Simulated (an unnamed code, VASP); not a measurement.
# Cross-check of Ga4Sb3As (ordered alloy, x = 0.75, built in the cubic cell of 8 atoms (invented)) between VASP and the unnamed code

Wanted: the spread between two codes on one cell, functional and k mesh. The cell is generated by rule, not measured, and may not be a known phase. The cell is taken from a series of runs on this material, whose earlier steps may have relaxed, scaled, displaced or heated it; both programs get it as it stands.

Method: plane waves, with VASP 6.6.1 beside it; r2SCAN, in the unnamed code.

## 1. The structure

Symmetry: P-43m, No. 215, cubic system. The conventional cell has a = 6.021 Å, b = 6.021 Å, c = 6.021 Å, α = 90.00°, β = 90.00°, γ = 90.00°. Sb has 4 Ga at 2.64 Å nearest. Nearest to As lie 4 Ga at 2.51 Å. Nearest to Ga lie 1 As at 2.51 Å and 3 Sb at 2.64 Å. Farther neighbours are not listed.

## 2. VASP: relaxation of cell and atoms, r2SCAN

The relaxed volume is the usual yardstick between codes: in a stiff, nearly cubic crystal its relative difference is about their pressure difference at one cell divided by the bulk modulus.

Lines of VASP's logs that name or quote its potential files are left out.

INCAR

```
SYSTEM = Ga4Sb3As
PREC = Accurate
ENCUT = 550
EDIFF = 1E-07
NELM = 120
ISMEAR = 0
SIGMA = 0.01
LREAL = .FALSE.
ALGO = Normal
METAGGA = R2SCAN
LASPH = .TRUE.
NBANDS = 44
LORBIT = 11
LWAVE = .FALSE.
LCHARG = .FALSE.
ISIF = 3
IBRION = 2
NSW = 80
EDIFFG = -0.005
GGA_COMPAT = .FALSE.
NELMIN = 4
EFERMI = MIDGAP
LMIXTAU = .TRUE.
KPAR = 2
```

POSCAR

```
Ga4Sb3As
1.0
    6.0205760000      0.0000000000      0.0000000000
    0.0000000000      6.0205760000      0.0000000000
    0.0000000000      0.0000000000      6.0205760000
Sb As Ga
3 1 4
Direct
    0.0000000000      0.0000000000      0.5000000000
    0.0000000000      0.5000000000      0.0000000000
    0.5000000000      0.0000000000      0.0000000000
    0.5000000000      0.5000000000      0.5000000000
    0.2588561294      0.2588561294      0.7411438706
    0.2588561294      0.7411438706      0.2588561294
    0.7411438706      0.2588561294      0.2588561294
    0.7411438706      0.7411438706      0.7411438706
```

KPOINTS

```
Automatic mesh
0
Gamma
6 6 6
0 0 0
```

PAW data sets: Sb, As and Ga_d (PBE family, release 64).

On the command line:

```bash
$ mpirun -np 2 vasp_std
```

Numbers of over 12 decimals in the logs are rounded to 6 here.

The log of the run:

```text
[banner, memory and clock lines left out]
running    2 mpi-ranks, on    1 nodes
 distrk:  each k-point on    1 cores,    2 groups
 distr:  one band on    1 cores,    1 groups

 POSCAR found type information on POSCAR SbAsGa
 POSCAR found :  3 types and       8 ions
|                                                                             |
|               ----> ADVICE to this user running VASP <----                  |
|                                                                             |
|     You enforced a specific xc type in the INCAR file but a different       |
|     [... a line on the potential file left out ...]
|     I HOPE YOU KNOW WHAT YOU ARE DOING!                                     |
|                                                                             |

 LDA part: xc-table for (None), standard interpolation
 POSCAR, INCAR and KPOINTS ok, starting setup
 FFT: planning ... GRIDC
 FFT: planning ... GRID_SOFT
 FFT: planning ... GRID
 WAVECAR not read
 entering main loop
       N       E                     dE             d eps       ncg     rms          rms(c)
DAV:   1     0.515675321993E+03    0.51568E+03   -0.34261E+04  1844   0.227E+03
DAV:   2    -0.507943413197E+02   -0.56647E+03   -0.55164E+03  1912   0.586E+02
DAV:   3    -0.141544876127E+03   -0.90751E+02   -0.87920E+02  2044   0.172E+02
DAV:   4    -0.147084737200E+03   -0.55399E+01   -0.54857E+01  2088   0.416E+01
DAV:   5    -0.147247988592E+03   -0.16325E+00   -0.16277E+00  2248   0.722E+00    0.593E+00
DAV:   6    -0.142635149405E+03    0.46128E+01   -0.16477E+00  2292   0.144E+01    0.396E+00
DAV:   7    -0.137252579191E+03    0.53826E+01   -0.12697E+00  1892   0.748E+00    0.151E+00
DAV:   8    -0.139459970439E+03   -0.22074E+01   -0.16521E+00  1840   0.630E+00    0.563E-01
DAV:   9    -0.139647131707E+03   -0.18716E+00   -0.14186E-01  1996   0.205E+00    0.463E-01
DAV:  10    -0.139587312811E+03    0.59819E-01   -0.34881E-02  1852   0.128E+00    0.295E-01
DAV:  11    -0.139649663207E+03   -0.62350E-01   -0.13795E-01  1832   0.208E+00    0.884E-02
DAV:  12    -0.139667647785E+03   -0.17985E-01   -0.12774E-02  1928   0.767E-01    0.966E-02
DAV:  13    -0.139668970500E+03   -0.13227E-02   -0.58253E-04  2108   0.131E-01    0.107E-01
DAV:  14    -0.139668636489E+03    0.33401E-03   -0.25924E-03  1852   0.293E-01    0.488E-02
[...]
DAV:  22    -0.139670010342E+03   -0.29123E-03   -0.12319E-04  1840   0.648E-02    0.146E-02
DAV:  23    -0.139670073903E+03   -0.63560E-04   -0.50195E-05  1904   0.457E-02    0.194E-02
DAV:  24    -0.139670071634E+03    0.22690E-05   -0.79342E-06  2112   0.130E-02    0.882E-03
DAV:  25    -0.139670070421E+03    0.12123E-05   -0.16210E-06  1812   0.979E-03    0.494E-03
DAV:  26    -0.139670070171E+03    0.25012E-06   -0.18972E-06  1528   0.798E-03    0.329E-03
DAV:  27    -0.139670070303E+03   -0.13179E-06   -0.11022E-06  1808   0.488E-03    0.323E-03
DAV:  28    -0.139670070536E+03   -0.23252E-06   -0.21552E-07  1516   0.263E-03    0.164E-03
DAV:  29    -0.139670070633E+03   -0.97594E-07   -0.61347E-08  1008   0.117E-03
   1 F= -.13967007E+03 E0= -.13967007E+03  d E =-.139670E+03
 curvature:   0.00 expect dE= 0.000E+00 dE for cont linesearch  0.000E+00
 trial: gam= 0.00000 g(F)=  0.112E-04 g(S)=  0.632E-05 ort = 0.000E+00 (trialstep = 0.100E+01)
 search vector abs. value=  0.175E-04
 bond charge predicted
       N       E                     dE             d eps       ncg     rms          rms(c)
DAV:   1    -0.139670133931E+03   -0.63395E-04   -0.29840E-03  2416   0.415E-01    0.476E-02
DAV:   2    -0.139670083374E+03    0.50556E-04   -0.19534E-04  2148   0.153E-01    0.223E-02
DAV:   3    -0.139670063464E+03    0.19911E-04   -0.27570E-05  2328   0.477E-02    0.516E-03
DAV:   4    -0.139670064910E+03   -0.14461E-05   -0.10093E-05  1820   0.262E-02    0.159E-03
DAV:   5    -0.139670066912E+03   -0.20022E-05   -0.19817E-06  2060   0.874E-03    0.823E-04
DAV:   6    -0.139670067977E+03   -0.10646E-05   -0.40471E-07  1568   0.402E-03    0.474E-04
DAV:   7    -0.139670068980E+03   -0.10031E-05   -0.18889E-07  1392   0.251E-03    0.126E-04
DAV:   8    -0.139670068926E+03    0.53915E-07   -0.37454E-08   996   0.125E-03
   2 F= -.13967007E+03 E0= -.13967007E+03  d E =0.170754E-05
 trial-energy change:    0.000002  1 .order   -0.000009   -0.000018   -0.000001
 step:   1.0548(harm=  1.0548)  dis= 0.00022  next Energy=  -139.670080 (dE=-0.925E-05)
 reached required accuracy - stopping structural energy minimisation
```

From OUTCAR (step 2):

```text
ion  position               nearest neighbor table
   1  0.000  0.000  0.500-   5 2.64   6 2.64   7 2.64   8 2.64
   2  0.000  0.500  0.000-   5 2.64   6 2.64   7 2.64   8 2.64
   3  0.500  0.000  0.000-   5 2.64   6 2.64   7 2.64   8 2.64
   4  0.500  0.500  0.500-   5 2.51   6 2.51   7 2.51   8 2.51
   5  0.259  0.259  0.741-   4 2.51   2 2.64   3 2.64   1 2.64
   6  0.259  0.741  0.259-   4 2.51   2 2.64   3 2.64   1 2.64
   7  0.741  0.259  0.259-   4 2.51   2 2.64   3 2.64   1 2.64
   8  0.741  0.741  0.741-   4 2.51   2 2.64   3 2.64   1 2.64

  LATTYP: Found a simple cubic cell.
 ALAT       =     6.0205760000

 Subroutine GETGRP returns: Found 24 space group operations
 (whereof 24 operations were pure point group operations)

The static configuration has the point symmetry T_d .

 Found     20 irreducible k-points:

   k-points           NKPTS =     20   k-points in BZ     NKDIM =     20   number of bands    NBANDS=     44

   dimension x,y,z NGX =    48 NGY =   48 NGZ =   48
   dimension x,y,z NGXF=    96 NGYF=   96 NGZF=   96

   ENCUT  =  550.0 eV  40.42 Ry    6.36 a.u.  11.51 11.51 11.51*2*pi/ulx,y,z

   NELECT =      72.0000    total number of electrons

 k-points in reciprocal lattice and weights: Automatic mesh
   0.00000000  0.00000000  0.00000000       0.005
   0.16666667  0.00000000  0.00000000       0.028
   0.33333333  0.00000000  0.00000000       0.028
   0.50000000  0.00000000  0.00000000       0.014
   0.16666667  0.16666667  0.00000000       0.056
   0.33333333  0.16666667  0.00000000       0.111
   0.50000000  0.16666667  0.00000000       0.056
   0.33333333  0.33333333  0.00000000       0.056
   0.50000000  0.33333333  0.00000000       0.056
[...]
0.50000000  0.50000000  0.33333333       0.028
   0.50000000  0.50000000  0.50000000       0.005

 average (electrostatic) potential at core
       1 -92.9010       2 -92.9010       3 -92.9010       4 -54.6894       5 -70.7572
       6 -70.7572       7 -70.7572       8 -70.7572

 E-fermi :   4.4941

 k-point     1 :       0.0000    0.0000    0.0000
  band No.  band energies     occupation
    ...
     32       1.8216      2.00000
     33       1.8216      2.00000
     34       4.4414      2.00000
     35       4.4414      2.00000
     36       4.4414      2.00000
     37       4.7104      0.00000
     38       5.6959      0.00000
     39       5.6959      0.00000
     40       5.6959      0.00000
     41       5.9128      0.00000
    ...

 k-point     2 :       0.1667    0.0000    0.0000
  band No.  band energies     occupation
    ...
     32       1.8499      2.00000
     33       1.8499      2.00000
     34       3.1808      2.00000
     35       4.0885      2.00000
     36       4.0885      2.00000
     37       5.5466      0.00000
     38       5.8927      0.00000
     39       6.1990      0.00000
     40       6.1990      0.00000
     41       6.2380      0.00000
    ...

 k-point     3 :       0.3333    0.0000    0.0000
  band No.  band energies     occupation
    ...
     32       1.8098      2.00000
     33       2.1384      2.00000
     34       2.1384      2.00000
     35       3.4094      2.00000
     36       3.4094      2.00000
     37       5.6966      0.00000
     38       6.4539      0.00000
     39       6.8616      0.00000
     40       7.1908      0.00000
     41       7.4034      0.00000
    ...

  Total       -0.0115590     -0.0115590     -0.0115590      0.0000000     -0.0000000      0.0000000
  in kB       -0.0848339     -0.0848339     -0.0848339      0.0000000     -0.0000000      0.0000000
  external PRESSURE =      -0.0848339 kB  Pullay stress =       0.0000000 kB

  energy-cutoff  :      550.00
  volume of cell :      218.30
      direct lattice vectors                 reciprocal lattice vectors
     6.021254452  0.000000000 -0.000000000     0.166078349  0.000000000  0.000000000
    -0.000000000  6.021254452  0.000000000    -0.000000000  0.166078349 -0.000000000
    -0.000000000  0.000000000  6.021254452     0.000000000 -0.000000000  0.166078349

 POSITION                                       TOTAL-FORCE (eV/Angst)
 -----------------------------------------------------------------------------------
     -0.00000      6.02125      3.01063        -0.000000      0.000000     -0.000000
      6.02125      3.01063      0.00000        -0.000000      0.000000     -0.000000
      3.01063      6.02125      0.00000        -0.000000      0.000000     -0.000000
      3.01063      3.01063      3.01063        -0.000000      0.000000      0.000000
      1.55885      1.55885      4.46240         0.001890      0.001890     -0.001890
      1.55885      4.46240      1.55885         0.001890     -0.001890      0.001890
      4.46240      1.55885      1.55885        -0.001890      0.001890      0.001890
      4.46240      4.46240      4.46240        -0.001890     -0.001890     -0.001890
 -----------------------------------------------------------------------------------
    total drift:                                0.000000      0.000000      0.000000

  FREE ENERGIE OF THE ION-ELECTRON SYSTEM (eV)
  ---------------------------------------------------
  free  energy   TOTEN  =      -139.6700689257 eV

  energy  without entropy=     -139.6700689257  energy(sigma->0) =     -139.67006893

 reached required accuracy - stopping structural energy minimisation

 total charge
# of ion       s       p       d       tot
------------------------------------------
    1        1.104   1.372   0.029   2.505
    2        1.104   1.372   0.029   2.505
    3        1.104   1.372   0.029   2.505
    4        1.213   1.561   0.029   2.803
    5        0.869   0.763   9.971  11.603
    6        0.869   0.763   9.971  11.603
    7        0.869   0.763   9.971  11.603
    8        0.869   0.763   9.971  11.603
--------------------------------------------------
tot          8.000   8.730  40.000  56.730

[... 3 further parts left out ...]
```

(Part 1 of 2 ends here.)

[Lines on the potential files, build, host, timing and source positions are cut from VASP's logs without a mark.]

[Logs are printed without paths, hosts, clocks, repeated set-up lines and the standing remarks that a program may print on its own settings, such as how far it seeks lower states.]

[Hosts, paths, dates, database ids (printed as entryN), source tags and the programs' standing remarks are cut or masked in the printed files.]

[VASP runs that did not converge can be left out without a line of their own.]
